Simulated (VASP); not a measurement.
Set up this calculation in VASP 6.6.1, as the native input.

* Task: single point
* Functional: r2SCAN
* Potentials or basis: VASP PAW PBE potentials, release 64 (Pm, O)
* Cutoff: 520 eV
* k mesh: 7 × 7 × 6
* Occupations: gaussian, width 0.05 eV
* Spin: collinear spin, ferromagnetic start
* Starting moments: [4.0, 0.0] μB
* Fixed moment: 4 μB
* Hubbard terms: Pm f U = 3 eV
* Further INCAR settings: ALGO = Normal; EDIFF = 1e-06; NBANDS = 22

The structure of PmO lies in POSCAR:

```
PmO
1.0
    3.1559110400      0.0000000000      0.0000000000
   -1.5779555200      2.7330991300      0.0000000000
    0.0000000000      0.0000000000      3.0800128100
Pm O
1 1
Direct
    0.0000000000      0.0000000000      0.0000000000
    0.6666666667      0.3333333333      0.5000000000
```

The cell comes from a database or a generator and needn't be the stable form of this composition.

The input as run:

INCAR

```
SYSTEM = PmO
PREC = Accurate ; ENCUT = 520
EDIFF = 1E-6 ; ISMEAR = 0
SIGMA = 0.05 ; LREAL = .FALSE.
LASPH = .TRUE. ; NELM = 150
ALGO = Normal ; ISIF = 2
LWAVE = .FALSE. ; LCHARG = .FALSE.
ISPIN = 2 ; MAGMOM = 4 0
LORBIT = 11 ; NUPDOWN = 4
LMAXMIX = 6 ; LDAU = .TRUE.
LDAUTYPE = 2 ; LDAUL = 3 -1
LDAUU = 3 0 ; LDAUJ = 0 0
LDAUPRINT = 1 ; METAGGA = R2SCAN
LMIXTAU = .TRUE. ; NBANDS = 22
```

KPOINTS

```
regular mesh
0
G
  7 7 6
  0 0 0
```

Potentials or basis: VASP PAW PBE potentials, release 64 (Pm, O).

The run is started by

```bash
$ cat potpaw_PBE.64/Pm/POTCAR potpaw_PBE.64/O/POTCAR > POTCAR
$ mpirun -np 1 vasp_std > vasp.out
```

It gave:

```
Pressure                                              : 32.7 GPa
Net moment                                            : 4.00 μB per cell
Site moments                                          : Pm +4.02; O -0.07 μB
Valence electrons inside the program's atomic spheres : Pm 12.63; O 5.10
```

Caveat: the magnetic or orbital state may not be the lowest; the pressure on the cell as given is tens of GPa; the PAW data sets were made with another functional, which shifts forces and pressure a little; the total moment is fixed, so each spin has its own Fermi level.

Wall time 60 s on 1 thread of Intel(R) Xeon(R) 6975P-C (Granite Rapids), on a shared host, peak memory 0.18 GiB.
